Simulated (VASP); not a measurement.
A convergence study with VASP on ZnSe (space group no. 216 when undisturbed): a few settings are varied, all else stays as given below, so the limit is that of these other settings. One atom is moved off its site, so that forces are finite.

```
ZnSe
1.0
    0.00000     2.82083     2.82083
    2.82083     0.00000     2.82083
    2.82083     2.82083     0.00000
Zn Se
1 1
Direct
  0.00512   0.00512   0.00512
  0.25000   0.25000   0.25000
```

Level of theory: LDA (Ceperley-Alder, Perdew-Zunger), VASP's LDA PAW potentials (set 64) (plane waves; VASP 6.6.1). The last row used: 300 eV cut-off, 8×8×8 Γ-centred mesh, Fermi-Dirac smearing of 0.010 eV, potentials Zn Se.

Gaps are read on the run's mesh, which can miss a band edge.

```json
[
 {"setting": "EDIFF = 1E-01", "E (eV/atom)": "-3.6784", "pressure (GPa)": "0.10", "gap on the mesh (eV)": "1.100", "irreducible k-points": "65"},
 {"setting": "EDIFF = 1E-02", "E (eV/atom)": "-3.6765", "pressure (GPa)": "-2.13", "gap on the mesh (eV)": "1.080", "irreducible k-points": "65"},
 {"setting": "EDIFF = 1E-03", "E (eV/atom)": "-3.6762", "pressure (GPa)": "-2.32", "gap on the mesh (eV)": "1.085", "irreducible k-points": "65"},
 {"setting": "EDIFF = 1E-04", "E (eV/atom)": "-3.6762", "pressure (GPa)": "-2.26", "gap on the mesh (eV)": "1.088", "irreducible k-points": "65"},
 {"setting": "EDIFF = 1E-05", "E (eV/atom)": "-3.6762", "pressure (GPa)": "-2.23", "gap on the mesh (eV)": "1.087", "irreducible k-points": "65"},
 {"setting": "EDIFF = 1E-06", "E (eV/atom)": "-3.6762", "pressure (GPa)": "-2.31", "gap on the mesh (eV)": "1.087", "irreducible k-points": "65"},
 {"setting": "EDIFF = 1E-07", "E (eV/atom)": "-3.6762", "pressure (GPa)": "-2.28", "gap on the mesh (eV)": "1.087", "irreducible k-points": "65"},
 {"setting": "EDIFF = 1E-08", "E (eV/atom)": "-3.6762", "pressure (GPa)": "-2.28", "gap on the mesh (eV)": "1.087", "irreducible k-points": "65"},
 {"setting": "EDIFF = 1E-10", "E (eV/atom)": "-3.6762", "pressure (GPa)": "-2.28", "gap on the mesh (eV)": "1.087", "irreducible k-points": "65"},
 {"setting": "EDIFF = 1E-12", "E (eV/atom)": "-3.6762", "pressure (GPa)": "-2.28", "gap on the mesh (eV)": "1.087", "irreducible k-points": "65"}
]
```

The pressure needs a tighter EDIFF than the energy: the energy holds to the digits shown from 1E-03 on, while the pressure still scatters down to 1E-06 and settles at -2.28 GPa from 1E-07 on. At 1E-01 the run stops far too early, and its pressure of 0.10 GPa is meaningless.

Left out are rungs that failed or repeat a setting and relaxations that didn't move; long series are thinned to 24 rows.

The structure is a typed ZnSe crystal (space group no. 216). The cell was not relaxed at this level, it is distorted from the ideal structure.
